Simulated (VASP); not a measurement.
**LaP (strained zincblende): a r²SCAN single-point calculation in VASP**

INCAR

```
ISIF = 2
LCHARG = .FALSE.
IBRION = -1
LWAVE = .FALSE.
PREC = Accurate
LASPH = .TRUE.
NELM = 120
SIGMA = 0.01
ENCUT = 520
LREAL = .FALSE.
EDIFF = 1E-7
NSW = 0
ISMEAR = 0
METAGGA = R2SCAN
NBANDS = 15
ALGO = Normal
```

KPOINTS

```
KPOINTS created by Atomic Simulation Environment
0
Gamma
6 6 6
0 0 0
```

KPOINTS_OPT

```
special points
8
Reciprocal
0.0000000000 0.0000000000 0.0000000000 1
-0.5000000000 -0.5000000000 0.0000000000 1
-0.3750000000 -0.3750000000 0.2500000000 1
-0.3750000000 0.0000000000 0.3750000000 1
0.0000000000 0.0000000000 0.5000000000 1
-0.5000000000 -0.2500000000 0.2500000000 1
0.2864580000 -0.5000000000 -0.2135420000 1
0.3906250000 0.3906250000 0.0000000000 1
```

POSCAR

```
La P
 1.0000000000000000
     0.0000000000000000    3.3164089844000002    3.4490653438000001
     3.3164089844000002    0.0000000000000000    3.4490653438000001
     3.3164089844000002    3.3164089844000002    0.0000000000000000
 La  P
   1   1
Cartesian
  0.0000000000000000  0.0000000000000000  0.0000000000000000
  1.6582044921999999  1.6582044921999999  1.7245326718999998
```

VASP ran with the recommended PBE PAW datasets (16 valence electrons in the cell).

Command

```
mpirun -np 1 vasp_std
```

From OUTCAR

```
k-points           NKPTS =     30   k-points in BZ     NKDIM =     30   number of bands    NBANDS=     15

   NELECT =      16.0000    total number of electrons

   dimension x,y,z NGX =    36 NGY =   36 NGZ =   36
   dimension x,y,z NGXF=    72 NGYF=   72 NGZF=   72

  energy-cutoff  :      520.00
  volume of cell :       75.87
      direct lattice vectors                 reciprocal lattice vectors
     0.000000000  3.316408984  3.449065344    -0.150765482  0.150765482  0.144966810
     3.316408984  0.000000000  3.449065344     0.150765482 -0.150765482  0.144966810
     3.316408984  3.316408984  0.000000000     0.150765482  0.150765482 -0.144966810

 k-points in reciprocal lattice and weights: KPOINTS created by Atomic Simulation Env
   0.00000000  0.00000000  0.00000000       0.005
   0.16666667  0.00000000  0.00000000       0.037
   0.33333333  0.00000000  0.00000000       0.037
   0.50000000 -0.00000000  0.00000000       0.019
   0.16666667  0.16666667  0.00000000       0.009
   0.33333333  0.16666667  0.00000000       0.037
   0.50000000  0.16666667  0.00000000       0.037
  -0.33333333  0.16666667  0.00000000       0.037
   ...

 E-fermi :   3.4444

 k-point     1 :       0.0000    0.0000    0.0000
  band No.  band energies     occupation
      1     -29.6982      2.00000
      2     -12.9066      2.00000
      3     -12.9066      2.00000
      4     -12.9004      2.00000
      5      -5.3465      2.00000
      6       2.1064      2.00000
      7       2.1602      2.00000
      8       2.1602      2.00000
      9       5.4333      0.00000
     10       6.5249      0.00000
     11       6.5436      0.00000
     12       6.5584      0.00000
     13       6.5584      0.00000
     14       6.7367      0.00000
     15       6.7429      0.00000

 k-point     2 :       0.1667    0.0000    0.0000
  band No.  band energies     occupation
      1     -29.6950      2.00000
      2     -12.9759      2.00000
      3     -12.9137      2.00000
      4     -12.9117      2.00000
      5      -5.2056      2.00000
      6       2.0035      2.00000
      7       2.2315      2.00000
      8       2.2753      2.00000
      9       5.8365      0.00000
     10       6.2783      0.00000
     11       6.4175      0.00000
     12       6.5277      0.00000
     13       6.6502      0.00000
     14       6.6748      0.00000
     15       6.7421      0.00000

 k-point     3 :       0.3333    0.0000    0.0000
  band No.  band energies     occupation
      1     -29.6884      2.00000
      2     -13.1116      2.00000
      3     -12.9308      2.00000
      4     -12.9277      2.00000
      5      -4.9453      2.00000
      6       2.0445      2.00000
      7       2.4082      2.00000
      8       2.4900      2.00000
      9       6.1297      0.00000
     10       6.2738      0.00000
     11       6.3356      0.00000
     12       6.4842      0.00000
     13       6.6703      0.00000
     14       6.6726      0.00000
     15       6.7450      0.00000

 k-point     4 :       0.5000   -0.0000    0.0000
  band No.  band energies     occupation
      1     -29.6851      2.00000
      2     -13.1766      2.00000
      3     -12.9402      2.00000
      4     -12.9347      2.00000
      5      -4.8275      2.00000
      6       2.2336      2.00000
      7       2.4730      2.00000
      8       2.5842      2.00000
      9       6.1183      0.00000
     10       6.3699      0.00000
     11       6.3899      0.00000
     12       6.4006      0.00000
     13       6.6791      0.00000
     14       6.6804      0.00000
     15       6.7463      0.00000

 k-point     5 :       0.1667    0.1667    0.0000
  band No.  band energies     occupation
      1     -29.6942      2.00000
      2     -12.9762      2.00000
      3     -12.9251      2.00000
      4     -12.9251      2.00000
      5      -5.1557      2.00000
      6       1.8316      2.00000
      7       2.3893      2.00000
      8       2.3893      2.00000
      9       5.7629      0.00000
     10       5.9626      0.00000
     11       6.5881      0.00000
     12       6.5881      0.00000
     13       6.5897      0.00000
     14       6.7097      0.00000
     15       6.7527      0.00000

 k-point     6 :       0.3333    0.1667    0.0000
  band No.  band energies     occupation
      1     -29.6889      2.00000
      2     -13.0772      2.00000
      3     -12.9473      2.00000
      4     -12.9412      2.00000
      5      -4.9318      2.00000
      6       1.8077      2.00000
      7       2.5586      2.00000
      8       2.6346      2.00000
      9       5.6007      0.00000
     10       6.2183      0.00000
     11       6.4888      0.00000
     12       6.5645      0.00000
     13       6.6295      0.00000
     14       6.7020      0.00000
     15       6.7616      0.00000

 k-point     7 :       0.5000    0.1667    0.0000
  band No.  band energies     occupation
      1     -29.6844      2.00000
      2     -13.1562      2.00000
      3     -12.9751      2.00000
      4     -12.9460      2.00000
      5      -4.7704      2.00000
      6       2.1214      2.00000
      7       2.5554      2.00000
      8       2.7516      2.00000
      9       5.7526      0.00000
     10       6.2728      0.00000
     11       6.4259      0.00000
     12       6.4937      0.00000
     13       6.6504      0.00000
     14       6.6913      0.00000
     15       6.7676      0.00000

 k-point     8 :      -0.3333    0.1667    0.0000
  band No.  band energies     occupation
      1     -29.6851      2.00000
      2     -13.1417      2.00000
      3     -12.9775      2.00000
      4     -12.9348      2.00000
      5      -4.8143      2.00000
      6       2.1681      2.00000
      7       2.4301      2.00000
      8       2.6425      2.00000
      9       5.9977      0.00000
     10       6.2090      0.00000
     11       6.4195      0.00000
     12       6.4979      0.00000
     13       6.6600      0.00000
     14       6.6780      0.00000
     15       6.7682      0.00000

 k-point     9 :      -0.1667    0.1667    0.0000
  band No.  band energies     occupation
      1     -29.6904      2.00000
      2     -13.0544      2.00000
      3     -12.9443      2.00000
      4     -12.9186      2.00000
      5      -5.0262      2.00000
      6       1.9143      2.00000
      7       2.4079      2.00000
      8       2.4135      2.00000
      9       6.0977      0.00000
     10       6.1371      0.00000
     11       6.3579      0.00000
     12       6.5820      0.00000
     13       6.6103      0.00000
     14       6.6948      0.00000
     15       6.7517      0.00000

 k-point    10 :       0.3333    0.3333    0.0000
  band No.  band energies     occupation
      1     -29.6862      2.00000
      2     -13.1192      2.00000
      3     -12.9617      2.00000
      4     -12.9617      2.00000
      5      -4.7937      2.00000
      6       1.5534      2.00000
      7       2.9533      2.00000
      8       2.9533      2.00000
      9       5.1162      0.00000
     10       6.3133      0.00000
     11       6.5166      0.00000
     12       6.6038      0.00000
     13       6.6038      0.00000
     14       6.7355      0.00000
     15       6.7818      0.00000

 k-point    11 :       0.5000    0.3333    0.0000
  band No.  band energies     occupation
      1     -29.6829      2.00000
      2     -13.1594      2.00000
      3     -12.9967      2.00000
      4     -12.9686      2.00000
      5      -4.6690      2.00000
      6       1.6978      2.00000
      7       3.0547      2.00000
      8       3.1207      2.00000
      9       5.1501      0.00000
     10       6.2371      0.00000
     11       6.4713      0.00000
     12       6.5683      0.00000
     13       6.6003      0.00000
     14       6.7197      0.00000
     15       6.7972      0.00000

 k-point    12 :      -0.3333    0.3333    0.0000
  band No.  band energies     occupation
      1     -29.6823      2.00000
      2     -13.1465      2.00000
      3     -13.0298      2.00000
      4     -12.9552      2.00000
      5      -4.6764      2.00000
      6       2.0918      2.00000
      7       2.7026      2.00000
      8       2.9537      2.00000
      9       5.2695      0.00000
     10       6.3217      0.00000
     11       6.3831      0.00000
     12       6.5481      0.00000
     13       6.6368      0.00000
     14       6.6907      0.00000
     15       6.7999      0.00000

 k-point    13 :       0.5000    0.5000    0.0000
  band No.  band energies     occupation
      1     -29.6821      2.00000
      2     -13.1867      2.00000
      3     -12.9798      2.00000
      4     -12.9798      2.00000
      5      -4.6248      2.00000
      6       1.4979      2.00000
      7       3.3276      2.00000
      8       3.3276      2.00000
      9       5.0810      0.00000
     10       6.2210      0.00000
     11       6.4982      0.00000
     12       6.5652      0.00000
     13       6.5652      0.00000
     14       6.7387      0.00000
     15       6.7980      0.00000

 ...

  Total       -0.8411977     -0.8411977     -1.0344269      0.0000000      0.0000000      0.0000000
  in kB      -17.7640130    -17.7640130    -21.8445346      0.0000000      0.0000000      0.0000000
  external PRESSURE =     -19.1241869 kB  Pullay stress =       0.0000000 kB

 POSITION                                       TOTAL-FORCE (eV/Angst)
 -----------------------------------------------------------------------------------
      0.00000      0.00000      0.00000         0.000000      0.000000      0.000000
      1.65820      1.65820      1.72453        -0.000000      0.000000     -0.000000
 -----------------------------------------------------------------------------------
    total drift:                                0.000000      0.000000      0.000000

  FREE ENERGIE OF THE ION-ELECTRON SYSTEM (eV)
  ---------------------------------------------------
  free  energy   TOTEN  =       -41.3704313189 eV

  energy  without entropy=      -41.3704313189  energy(sigma->0) =      -41.37043132
```

- gap between bands v and c: 1.70 eV
- least direct gap: 1.70 eV
- pressure: -1.9 GPa

Band v is the last that the valence electrons fill when counted band by band, and c is the next.

The run took about 2.4 min on one core of a shared host (Intel Xeon Platinum 8488C) and held 0.23 GiB at most.
